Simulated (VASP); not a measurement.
Energy against volume of K2S (antifluorite). Level of theory: MS2 meta-GGA, VASP's PBE PAW potentials (set 64) (plane waves; VASP 6.6.1). Numerical set-up: 520 eV cut-off, 5×5×5 Γ-centred mesh, Gaussian smearing of 0.050 eV, potentials K_sv S.

```json
[
 {"V (Å³/atom)": "32.751", "E (eV/atom)": "-8.30428"},
 {"V (Å³/atom)": "33.764", "E (eV/atom)": "-8.30702"},
 {"V (Å³/atom)": "34.777", "E (eV/atom)": "-8.30577"},
 {"V (Å³/atom)": "35.790", "E (eV/atom)": "-8.30116"}
]
```

**Question.** Fit these four points and predict the energy of the run at 31.739 Å³/atom.

**Answer.** A cubic in V^(−2/3), the third-order Birch-Murnaghan form, passes through the four points with V0 = 33.93 Å³/atom and B0 = 21 GPa, and gives -8.2968 eV/atom there. The run gave -8.2969 eV/atom, -0.1 meV/atom from the fit; all five points give B0 = 20 GPa.

The compound is K2S in the antifluorite structure. It was relaxed first.
